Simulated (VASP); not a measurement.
Computed with PBE GGA, VASP's PBE PAW potentials (set 64) (plane waves; VASP 6.6.1).

The input files of a VASP run:

### INCAR
```
LASPH = T
EDIFF = 1E-8
ISIF = 2
ISMEAR = 0   # Gaussian
GGA = PE   # PBE
LEPSILON = F
IBRION = 8   # DFPT with symmetry
LWAVE = F
SIGMA = 0.136
SYSTEM = PbO2
NELM = 100   # most electronic steps
PREC = Accurate
LREAL = F   # projection in real space or not
LCHARG = F
ALGO = Normal
NSW = 1   # most ionic steps
ENCUT = 400   # plane-wave cut-off (eV)
LMAXMIX = 4
```

File KPOINTS:
```
Automatic mesh
0
Gamma
6 6 8
0 0 0
```

File POSCAR:
```
PbO2
4.8880680
  1.0000000000   0.0000000000   0.0000000000
  0.0000000000   1.0000000000   0.0000000000
  0.0000000000   0.0000000000   0.6824878459
Pb O
2 4
Direct
  0.0000000000   0.0000000000   0.0000000000
  0.5000000000   0.5000000000   0.5000000000
  0.3074300000   0.3074300000   0.0000000000
  0.6925700000   0.6925700000   0.0000000000
  0.1925700000   0.8074300000   0.5000000000
  0.8074300000   0.1925700000   0.5000000000
```

POTCAR, in this order: Pb_d O (PBE.64 set). Program: vasp_std.

What VASP printed:

### OSZICAR
```
...
DAV:  14    -0.314738153432E+02   -0.36365E-06   -0.42744E-07  3658   0.586E-03    0.229E-03
DAV:  15    -0.314738156345E+02   -0.29133E-06   -0.26646E-07  4748   0.798E-03    0.374E-04
DAV:  16    -0.314738157083E+02   -0.73812E-07   -0.37234E-08  3096   0.116E-03    0.393E-05
DAV:  17    -0.314738157275E+02   -0.19112E-07   -0.13352E-09  2208   0.395E-04    0.554E-05
DAV:  18    -0.314738157192E+02    0.82691E-08   -0.41209E-10  2047   0.268E-04
   1 F= -.31473816E+02 E0= -.31473174E+02  d E =-.128444E-02
 Linear response reoptimize wavefunctions
DAV:   1    -0.314738157160E+02    0.31523E-08   -0.16064E-10  2159   0.131E-04
DAV:   2    -0.314738157161E+02   -0.10914E-09   -0.39678E-11  1949   0.686E-05
DAV:   3    -0.314738157161E+02    0.83674E-10   -0.15611E-11  1956   0.430E-05
 Linear response DOF=           4
 Linear response progress:
  Degree of freedom:   1/  4
       N       E                     dE             d eps       ncg     rms          rms(c)
RMM:   1    -0.338655321170E+00   -0.33866E+00    0.23925E-01  8746   0.634E+00
RMM:   2    -0.337098752023E+00    0.15566E-02   -0.37694E-02  9292   0.155E+00    0.120E-01
RMM:   3    -0.336096640193E+00    0.10021E-02   -0.41970E-03 10262   0.500E-01    0.753E-02
RMM:   4    -0.334950593395E+00    0.11460E-02   -0.93674E-04 10733   0.213E-01    0.225E-02
RMM:   5    -0.334670781120E+00    0.27981E-03   -0.14568E-04 10843   0.907E-02    0.975E-03
RMM:   6    -0.334724402558E+00   -0.53621E-04   -0.56485E-05 10630   0.396E-02    0.360E-03
RMM:   7    -0.334744855670E+00   -0.20453E-04   -0.20268E-05 11049   0.172E-02    0.150E-03
RMM:   8    -0.334759153546E+00   -0.14298E-04   -0.33538E-06 10862   0.705E-03    0.627E-04
RMM:   9    -0.334766875095E+00   -0.77215E-05   -0.26996E-06 11090   0.318E-03    0.103E-04
RMM:  10    -0.334768225652E+00   -0.13506E-05   -0.45854E-06 10672   0.131E-03    0.684E-05
RMM:  11    -0.334768776856E+00   -0.55120E-06   -0.21147E-06 11056   0.699E-04    0.149E-05
RMM:  12    -0.334768546978E+00    0.22988E-06   -0.45665E-07 11128   0.385E-04    0.102E-05
RMM:  13    -0.334768666006E+00   -0.11903E-06   -0.26687E-07 11219   0.220E-04    0.580E-06
RMM:  14    -0.334768685959E+00   -0.19952E-07    0.17443E-08 11128   0.142E-04    0.304E-06
RMM:  15    -0.334768730387E+00   -0.44428E-07   -0.77783E-08 11311   0.959E-05    0.165E-06
RMM:  16    -0.334768761507E+00   -0.31120E-07    0.68090E-09 10343   0.745E-05    0.702E-07
RMM:  17    -0.334768730334E+00    0.31173E-07    0.94495E-08  9012   0.630E-05    0.828E-07
RMM:  18    -0.334768739391E+00   -0.90569E-08    0.14749E-07  7678   0.572E-05    0.205E-07
RMM:  19    -0.334768741814E+00   -0.24234E-08    0.11399E-07  6927   0.541E-05    0.278E-07
RMM:  20    -0.334768744460E+00   -0.26452E-08    0.12084E-07  6656   0.527E-05    0.127E-07
RMM:  21    -0.334768747708E+00   -0.32479E-08    0.11260E-07  6586   0.518E-05    0.212E-08
 Linear response progress:
  Degree of freedom:   2/  4
       N       E                     dE             d eps       ncg     rms          rms(c)
RMM:   1    -0.319929755499E+00   -0.31993E+00    0.20948E-01  5613   0.613E+00
RMM:   2    -0.319365411444E+00    0.56434E-03   -0.32871E-02  5995   0.152E+00    0.108E-01
RMM:   3    -0.319295797539E+00    0.69614E-04   -0.34607E-03  6645   0.446E-01    0.621E-02
RMM:   4    -0.318423238070E+00    0.87256E-03   -0.70449E-04  6889   0.173E-01    0.126E-02
RMM:   5    -0.318341374959E+00    0.81863E-04   -0.65954E-05  6905   0.636E-02    0.616E-03
RMM:   6    -0.318362932831E+00   -0.21558E-04   -0.18888E-05  6966   0.270E-02    0.188E-03
RMM:   7    -0.318376733708E+00   -0.13801E-04    0.12719E-05  6932   0.982E-03    0.695E-04
RMM:   8    -0.318384975715E+00   -0.82420E-05    0.10434E-05  6856   0.408E-03    0.171E-04
RMM:   9    -0.318387538900E+00   -0.25632E-05    0.33821E-06  7092   0.177E-03    0.101E-04
RMM:  10    -0.318389630003E+00   -0.20911E-05    0.19475E-06  6978   0.873E-04    0.381E-05
RMM:  11    -0.318389216892E+00    0.41311E-06    0.21075E-06  7157   0.462E-04    0.140E-05
RMM:  12    -0.318389493185E+00   -0.27629E-06    0.67671E-07  7262   0.245E-04    0.956E-06
RMM:  13    -0.318389739660E+00   -0.24648E-06    0.75216E-08  7257   0.142E-04    0.269E-06
RMM:  14    -0.318389729281E+00    0.10380E-07    0.90552E-08  7189   0.922E-05    0.186E-06
RMM:  15    -0.318389772562E+00   -0.43281E-07    0.50883E-08  6361   0.660E-05    0.429E-07
RMM:  16    -0.318389776459E+00   -0.38976E-08    0.13141E-08  5239   0.525E-05    0.113E-07
 Linear response progress:
  Degree of freedom:   3/  4
       N       E                     dE             d eps       ncg     rms          rms(c)
RMM:   1    -0.380024424734E+00   -0.38002E+00    0.28160E-01 13991   0.337E+00
RMM:   2    -0.372048432650E+00    0.79760E-02   -0.13395E-02  9276   0.886E-01    0.157E-01
RMM:   3    -0.373638913859E+00   -0.15905E-02   -0.28955E-03 10513   0.374E-01    0.870E-02
RMM:   4    -0.375153752441E+00   -0.15148E-02   -0.82687E-04  9732   0.169E-01    0.290E-02
RMM:   5    -0.375507637771E+00   -0.35389E-03   -0.18329E-04 10825   0.877E-02    0.127E-02
RMM:   6    -0.375415205379E+00    0.92432E-04   -0.36436E-05 10132   0.363E-02    0.504E-03
RMM:   7    -0.375443662046E+00   -0.28457E-04   -0.94380E-06 11032   0.178E-02    0.126E-03
RMM:   8    -0.375467208197E+00   -0.23546E-04   -0.24663E-06  9988   0.729E-03    0.742E-04
RMM:   9    -0.375460982472E+00    0.62257E-05   -0.33937E-07 10827   0.324E-03    0.173E-04
RMM:  10    -0.375461069543E+00   -0.87072E-07   -0.47740E-08 10988   0.129E-03    0.918E-05
RMM:  11    -0.375461991218E+00   -0.92167E-06   -0.10263E-08 10625   0.531E-04    0.448E-05
RMM:  12    -0.375462142593E+00   -0.15138E-06   -0.25006E-08 11298   0.258E-04    0.132E-05
RMM:  13    -0.375462187827E+00   -0.45234E-07   -0.20305E-08 10759   0.133E-04    0.438E-06
RMM:  14    -0.375462193196E+00   -0.53690E-08   -0.24349E-08 11216   0.790E-05    0.154E-06
 Linear response progress:
  Degree of freedom:   4/  4
       N       E                     dE             d eps       ncg     rms          rms(c)
RMM:   1    -0.367621308438E+00   -0.36762E+00    0.31758E-01 12058   0.344E+00
RMM:   2    -0.359900891970E+00    0.77204E-02   -0.11292E-02  7998   0.886E-01    0.147E-01
RMM:   3    -0.361549651951E+00   -0.16488E-02   -0.27697E-03  9109   0.376E-01    0.807E-02
RMM:   4    -0.363476148728E+00   -0.19265E-02   -0.79992E-04  8248   0.176E-01    0.171E-02
RMM:   5    -0.363270853880E+00    0.20529E-03   -0.13222E-04  9373   0.774E-02    0.837E-03
RMM:   6    -0.363279892301E+00   -0.90384E-05   -0.29524E-05  9232   0.315E-02    0.126E-03
RMM:   7    -0.363296359309E+00   -0.16467E-04   -0.86199E-06 10308   0.134E-02    0.774E-04
RMM:   8    -0.363299277473E+00   -0.29182E-05   -0.70017E-07  9426   0.439E-03    0.278E-04
RMM:   9    -0.363299062052E+00    0.21542E-06   -0.10831E-08 10006   0.171E-03    0.705E-05
RMM:  10    -0.363299199032E+00   -0.13698E-06   -0.52997E-08  9592   0.698E-04    0.415E-05
RMM:  11    -0.363299279402E+00   -0.80370E-07   -0.60062E-08  9895   0.344E-04    0.975E-06
RMM:  12    -0.363299447276E+00   -0.16787E-06   -0.27885E-08 10066   0.161E-04    0.486E-06
RMM:  13    -0.363299463306E+00   -0.16030E-07   -0.41640E-08 10015   0.812E-05    0.156E-06
RMM:  14    -0.363299474677E+00   -0.11371E-07   -0.38779E-08  9730   0.537E-05    0.445E-07
RMM:  15    -0.363299472289E+00    0.23879E-08   -0.48697E-08  6707   0.428E-05    0.380E-07
 Linear response finished
```

### OUTCAR
```
------------------------ aborting loop because EDIFF is reached ----------------------------------------

   1 f  =   21.060756 THz   132.328634 2PiTHz  702.511212 cm-1    87.100250 meV
             X         Y         Z           dx          dy          dz
      0.000000  0.000000  0.000000    -0.000000    0.000000   -0.000000
      2.444034  2.444034  1.668024    -0.000000    0.000000    0.000000
      1.502739  1.502739  0.000000     0.353553    0.353553    0.000000
      3.385329  3.385329  0.000000    -0.353553   -0.353553   -0.000000
      0.941295  3.946773  1.668024     0.353553   -0.353553    0.000000
      3.946773  0.941295  1.668024    -0.353553    0.353553    0.000000

   2 f  =   17.434314 THz   109.543026 2PiTHz  581.546118 cm-1    72.102497 meV
             X         Y         Z           dx          dy          dz
      0.000000  0.000000  0.000000    -0.000000    0.000000   -0.000000
      2.444034  2.444034  1.668024    -0.000000    0.000000    0.000000
      1.502739  1.502739  0.000000    -0.353553   -0.353553   -0.000000
      3.385329  3.385329  0.000000     0.353553    0.353553    0.000000
      0.941295  3.946773  1.668024     0.353553   -0.353553    0.000000
      3.946773  0.941295  1.668024    -0.353553    0.353553    0.000000

   3 f  =   16.947086 THz   106.481681 2PiTHz  565.293939 cm-1    70.087484 meV
             X         Y         Z           dx          dy          dz
      0.000000  0.000000  0.000000    -0.102445    0.132062    0.000000
      2.444034  2.444034  1.668024    -0.093871    0.125528    0.000000
      1.502739  1.502739  0.000000    -0.133546    0.004667    0.000000
      3.385329  3.385329  0.000000    -0.133546    0.004667    0.000000
      0.941295  3.946773  1.668024     0.486675   -0.468016   -0.000000
      3.946773  0.941295  1.668024     0.486675   -0.468016   -0.000000

   4 f  =   16.947086 THz   106.481681 2PiTHz  565.293939 cm-1    70.087484 meV
             X         Y         Z           dx          dy          dz
      0.000000  0.000000  0.000000    -0.125528   -0.093871    0.000000
      2.444034  2.444034  1.668024    -0.132062   -0.102445    0.000000
      1.502739  1.502739  0.000000     0.468016    0.486675    0.000000
      3.385329  3.385329  0.000000     0.468016    0.486675   -0.000000
      0.941295  3.946773  1.668024    -0.004667   -0.133546   -0.000000
      3.946773  0.941295  1.668024    -0.004667   -0.133546   -0.000000

   5 f  =   15.632882 THz    98.224295 2PiTHz  521.456817 cm-1    64.652376 meV
             X         Y         Z           dx          dy          dz
      0.000000  0.000000  0.000000    -0.000000    0.000000   -0.187653
      2.444034  2.444034  1.668024    -0.000000    0.000000    0.187653
      1.502739  1.502739  0.000000     0.000000    0.000000   -0.482072
      3.385329  3.385329  0.000000    -0.000000   -0.000000   -0.482072
      0.941295  3.946773  1.668024     0.000000   -0.000000    0.482072
      3.946773  0.941295  1.668024     0.000000   -0.000000    0.482072

   6 f  =   13.130452 THz    82.501062 2PiTHz  437.984730 cm-1    54.303161 meV
             X         Y         Z           dx          dy          dz
      0.000000  0.000000  0.000000     0.000000   -0.000000    0.258588
      2.444034  2.444034  1.668024     0.000000   -0.000000    0.258588
      1.502739  1.502739  0.000000     0.000000   -0.000000   -0.465367
      3.385329  3.385329  0.000000     0.000000   -0.000000   -0.465367
      0.941295  3.946773  1.668024    -0.000000   -0.000000   -0.465367
      3.946773  0.941295  1.668024    -0.000000    0.000000   -0.465367

   7 f  =   12.690880 THz    79.739150 2PiTHz  423.322188 cm-1    52.485238 meV
             X         Y         Z           dx          dy          dz
      0.000000  0.000000  0.000000     0.000000   -0.000000   -0.000000
      2.444034  2.444034  1.668024     0.000000   -0.000000   -0.000000
      1.502739  1.502739  0.000000     0.000000   -0.000000   -0.000234
      3.385329  3.385329  0.000000     0.000000   -0.000000    0.000234
      0.941295  3.946773  1.668024    -0.000000    0.000000   -0.707107
      3.946773  0.941295  1.668024    -0.000000    0.000000    0.707107

   8 f  =   12.690880 THz    79.739150 2PiTHz  423.322188 cm-1    52.485238 meV
             X         Y         Z           dx          dy          dz
      0.000000  0.000000  0.000000     0.000000   -0.000000   -0.000000
      2.444034  2.444034  1.668024     0.000000    0.000000   -0.000000
      1.502739  1.502739  0.000000    -0.000000   -0.000000    0.707107
      3.385329  3.385329  0.000000    -0.000000    0.000000   -0.707107
      0.941295  3.946773  1.668024    -0.000000   -0.000000   -0.000234
      3.946773  0.941295  1.668024     0.000000   -0.000000    0.000234

   9 f  =    7.681339 THz    48.263279 2PiTHz  256.221904 cm-1    31.767453 meV
             X         Y         Z           dx          dy          dz
      0.000000  0.000000  0.000000    -0.000000   -0.000000    0.000000
      2.444034  2.444034  1.668024     0.000000    0.000000   -0.000000
      1.502739  1.502739  0.000000     0.353553   -0.353553   -0.000000
      3.385329  3.385329  0.000000    -0.353553    0.353553    0.000000
      0.941295  3.946773  1.668024     0.353553    0.353553    0.000000
      3.946773  0.941295  1.668024    -0.353553   -0.353553    0.000000

  10 f  =    5.858898 THz    36.812540 2PiTHz  195.431789 cm-1    24.230443 meV
             X         Y         Z           dx          dy          dz
      0.000000  0.000000  0.000000     0.661002   -0.182457    0.000000
      2.444034  2.444034  1.668024    -0.677474    0.235240   -0.000000
      1.502739  1.502739  0.000000     0.050799   -0.058416   -0.000000
      3.385329  3.385329  0.000000     0.050799   -0.058416    0.000000
      0.941295  3.946773  1.668024    -0.021367   -0.035895    0.000000
      3.946773  0.941295  1.668024    -0.021367   -0.035895    0.000000

  11 f  =    5.858898 THz    36.812540 2PiTHz  195.431789 cm-1    24.230443 meV
             X         Y         Z           dx          dy          dz
      0.000000  0.000000  0.000000    -0.235240   -0.677474   -0.000000
      2.444034  2.444034  1.668024     0.182457    0.661002    0.000000
      1.502739  1.502739  0.000000     0.035895   -0.021367   -0.000000
      3.385329  3.385329  0.000000     0.035895   -0.021367    0.000000
      0.941295  3.946773  1.668024     0.058416    0.050799   -0.000000
      3.946773  0.941295  1.668024     0.058416    0.050799   -0.000000

  12 f  =    2.714543 THz    17.055975 2PiTHz   90.547402 cm-1    11.226442 meV
             X         Y         Z           dx          dy          dz
      0.000000  0.000000  0.000000    -0.216211    0.129399   -0.000000
      2.444034  2.444034  1.668024    -0.180631   -0.051230    0.000000
      1.502739  1.502739  0.000000     0.412131   -0.374210    0.000000
      3.385329  3.385329  0.000000     0.412131   -0.374210    0.000000
      0.941295  3.946773  1.668024     0.292029    0.235505   -0.000000
      3.946773  0.941295  1.668024     0.292029    0.235505   -0.000000

...
```
(Selected blocks of OUTCAR.)

### OUTCAR
```
 val. band max:        4.9604885407   @ k =   0.0000   0.0000   0.0000

 cond. band min:       5.2587649597   @ k =   0.1667   0.0000   0.0000


 Fermi energy:         4.9957485580

 k-point     1 :       0.0000    0.0000    0.0000
  band No.  band energies     occupation
      1     -13.7858      2.00000
      2     -13.5879      2.00000
      3     -11.8030      2.00000
      4     -11.8030      2.00000
      5     -10.6863      2.00000
      6     -10.4390      2.00000
      7     -10.3977      2.00000
      8     -10.3977      2.00000
      9     -10.1822      2.00000
     10     -10.0401      2.00000
     11      -9.9901      2.00000
     12      -9.9575      2.00000
     13      -9.9575      2.00000
     14      -7.7103      2.00000
     15      -3.2744      2.00000
     16       1.3510      2.00000
     17       1.4062      2.00000
     18       1.4062      2.00000
     19       2.6649      2.00000
     20       3.0425      2.00000
     21       3.4623      2.00000
     22       4.2299      2.00000
     23       4.2299      2.00000
     24       4.3838      2.00000
     25       4.3838      2.00000
     26       4.5191      2.00000
     27       4.9605      1.28612
     28       9.7381      0.00000
     29      11.0765      0.00000
     30      11.0765      0.00000
     31      14.8341      0.00000

 k-point     2 :       0.1667    0.0000    0.0000
  band No.  band energies     occupation
      1     -13.7069      2.00000
      2     -13.5401      2.00000
      3     -12.0644      2.00000
      4     -11.9767      2.00000
      5     -10.4014      2.00000
      6     -10.3931      2.00000
      7     -10.3928      2.00000
      8     -10.3848      2.00000
      9     -10.1660      2.00000
     10     -10.0011      2.00000
     11      -9.9737      2.00000
     12      -9.9638      2.00000
     13      -9.9634      2.00000
     14      -7.8296      2.00000
     15      -3.1119      2.00000
     16       0.7208      2.00000
     17       1.4592      2.00000
...
```

Unless said otherwise, spin-orbit coupling is left out, though it shifts the bands of the heavy elements here.

The structure comes from a computed database's PbO2 entry; how it stands against other phases isn't given here. It is the rutile type. Neither cell nor atoms were relaxed at this level: the pressure is about 12 GPa and forces on the O atoms reach 0.23 eV/Å, so these aren't the frequencies of the relaxed crystal. Among the modes cut from the list, one is clearly imaginary, at 125i cm⁻¹. The run is metallic: band 27 dips below the Fermi energy at Γ, so the printed band edges don't bound a gap. The run is one of a series of settings (EDIFF = 1E-8, IBRION = 8, LEPSILON = .FALSE., NSW = 1 against the base run), some of them coarse on purpose.
